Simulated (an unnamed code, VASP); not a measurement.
AgB in VASP and in the unnamed code

```
CELL_PARAMETERS angstrom
2.94002 0.00000 0.00000
0.00000 2.94002 0.00000
0.00000 0.00000 2.94002
ATOMIC_POSITIONS crystal
Ag 0.00000 0.00000 0.00000
B 0.50000 0.50000 0.50000
```

The cell was built by a generator and needn't be a form met in nature.

Alike in both runs: task relaxation of cell and atoms; functional LDA; k mesh 6 × 6 × 6; no spin polarisation.

```csv
,VASP,unnamed code
version,VASP 6.6.1,unnamed code
potentials or method,"VASP PAW LDA potentials, release 64 (Ag, B)",PAW plane waves
plane-wave cutoff (eV),600,420
occupations,"fermi-dirac, width 0.1 eV",fermi-dirac
valence electrons in the cell,14,22
```

|  | VASP | unnamed code | unnamed code less VASP |
| --- | --- | --- | --- |
| gap on the k mesh at the Fermi level, each at its own relaxed structure (eV) | none | none | - |
| relaxed volume (Å³/atom) | 11.35 | 11.34 | -0.018 |
| relaxed cell length with the largest relative difference (Å) | 2.832 | 2.830 | -0.0015 |
| energy change over the relaxation (meV/atom) | -65 | -67 | -1.5 |

A gap of «none» marks a metal or a gap that the smearing closes. The two sets of potentials don't hold the same shells in valence.
